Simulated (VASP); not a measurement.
Level of theory: LDA (Ceperley-Alder, Perdew-Zunger), VASP's LDA PAW potentials (set 64) (plane waves; VASP).

VASP ran on this input.

### INCAR
```
ALGO = Normal
EDIFF = 1E-6
ENCUT = 400
ISIF = 2
ISMEAR = -1
ISPIN = 2
LASPH = .TRUE.
LCHARG = .FALSE.
LMAXMIX = 6
LORBIT = 11
LREAL = .FALSE.
LWAVE = .FALSE.
NELM = 100
PREC = Accurate
SIGMA = 0.05
SYSTEM = CeB2Ir3
```

KPOINTS:
```
Automatic mesh
0
Gamma
5 5 8
0 0 0
```

### POSCAR
```
CeB2Ir3
1
    5.5691300000     0.0000000000     0.0000000000
   -2.7845650000     4.8230080000     0.0000000000
    0.0000000000     0.0000000000     3.0493300000
Ce B Ir
1 2 3
Direct
  0.0000000000   0.0000000000   0.0000000000
  0.6666670000   0.3333330000   0.0000000000
  0.3333330000   0.6666670000   0.0000000000
  0.5000000000   0.5000000000   0.5000000000
  0.0000000000   0.5000000000   0.5000000000
  0.5000000000   0.0000000000   0.5000000000
```

POTCAR, in this order: Ce B Ir (LDA.64 set). Program: vasp_std. The INCAR's line for the spin-polarised start is left out here.

At this cut-off the stress carries a Pulay error, which pulls relaxed volumes low. The run has a spin-polarised start. Unless said otherwise, spin-orbit coupling is left out, though it shifts the bands of the heavy elements here.

Problem. Estimate the energy per atom (σ→0), cell moment, pressure, band gap (on the k-mesh).

Solution. 
| Property | Result |
|---|---|
| energy per atom (σ→0) | -9429 meV/atom |
| cell moment | 0.01 μB |
| band gap (on the k-mesh) | none (metal, semimetal or under 0.01 eV) |
| pressure | -9.31 GPa |

OSZICAR:
```
...
DAV:  57    -0.565977958221E+02   -0.26560E-04   -0.18220E-04  5276   0.567E-02    0.943E-01
DAV:  58    -0.565977304233E+02    0.65399E-04   -0.14410E-04  4276   0.480E-02    0.789E-01
DAV:  59    -0.565977186736E+02    0.11750E-04   -0.41127E-05  3756   0.294E-02    0.692E-01
DAV:  60    -0.565977322894E+02   -0.13616E-04   -0.48470E-05  3536   0.363E-02    0.539E-01
DAV:  61    -0.565977225238E+02    0.97656E-05   -0.30080E-05  4096   0.243E-02    0.345E-01
DAV:  62    -0.565977127215E+02    0.98023E-05   -0.30101E-05  3696   0.284E-02    0.157E-01
DAV:  63    -0.565977135331E+02   -0.81156E-06   -0.29988E-06  2704   0.838E-03
   1 F= -.56597714E+02 E0= -.56573865E+02  d E =-.476971E-01  mag=     0.0058
```

The structure comes from a computed database's CeB2Ir3 entry; how it stands against other phases isn't given here. The cell was not relaxed at this level.
